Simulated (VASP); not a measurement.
Method: PBEsol GGA, VASP's PBE PAW potentials (set 64) (plane waves; VASP 6.6.1).

VASP ran on this input.

### INCAR
```
ALGO=Normal
EDIFF=1E-6
EDIFFG=-0.02
ENCUT=500
GGA=PS
IBRION=2
ISIF=3
ISMEAR=1
LASPH=.True.
LCHARG=.False.
LMAXMIX=6
LREAL=.False.
LWAVE=.False.
NELM=100
NSW=40
PREC=Accurate
PSTRESS=50
SIGMA=0.1
SYSTEM=HgSe
```

File KPOINTS:
```
Regular mesh
0
G
10 10 10
```

### POSCAR
```
HgSe
1
    0.0000000000     3.0729425260     3.0729425260
    3.0729425260     0.0000000000     3.0729425260
    3.0729425260     3.0729425260     0.0000000000
Hg Se
1 1
Direct
  0.0000000000   0.0000000000   0.0000000000
  0.2500000000   0.2500000000   0.2500000000
```

POTCAR, in this order: Hg Se (PBE.64 set). Program: vasp_std.

Energy and stress use the plane-wave basis of the starting cell. Unless said otherwise, spin-orbit coupling is left out, though it shifts the bands of the heavy elements here.

Predict the energy per atom (σ→0), volume per atom, band gap (on the k-mesh).

| Item | Value |
|---|---|
| energy per atom (σ→0) | -2.374 eV/atom |
| band gap (on the k-mesh) | none (metal, semimetal or under 0.01 eV) |
| volume per atom | 26.80 Å^3/atom |

**OSZICAR**
```
...
DAV:   3    -0.475562822410E+01    0.48769E-01   -0.11847E-01  1287   0.399E+00    0.228E+00
DAV:   4    -0.474809700836E+01    0.75312E-02   -0.12632E-02  1267   0.912E-01    0.382E-01
DAV:   5    -0.474740339042E+01    0.69362E-03   -0.20442E-03  1427   0.716E-01    0.959E-02
DAV:   6    -0.474742618808E+01   -0.22798E-04   -0.34173E-04  1272   0.169E-01    0.293E-02
DAV:   7    -0.474743585329E+01   -0.96652E-05   -0.17660E-05  1472   0.406E-02    0.216E-02
DAV:   8    -0.474743711390E+01   -0.12606E-05   -0.88950E-07   950   0.733E-03    0.221E-03
DAV:   9    -0.474743725135E+01   -0.13744E-06   -0.28505E-07   806   0.716E-03
   3 F= -.30747827E+01 E0= -.30748562E+01  d E =-.755478E-01
```

The structure was generated: HgSe was put into the zinc blende type (F-43m), which need not be its known phase. This run relaxes it under an external pressure of 5 GPa. Symmetry was kept, so distortions that lower it aren't found.
